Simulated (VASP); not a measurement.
Calculation: r2SCAN meta-GGA, VASP's PBE PAW potentials (set 64) (plane waves; VASP).

Gaps are without spin-orbit coupling.

Question: Order these relaxed crystals by band gap, smallest first: HgTe, P3_121 (152); CsCaF3, Pm-3m (221); PbS, Fm-3m (225); TeO2, P2_12_12_1 (19).

Answer: PbS, Fm-3m (225) (0.70 eV), HgTe, P3_121 (152) (0.96 eV), TeO2, P2_12_12_1 (19) (3.45 eV), CsCaF3, Pm-3m (221) (7.99 eV)
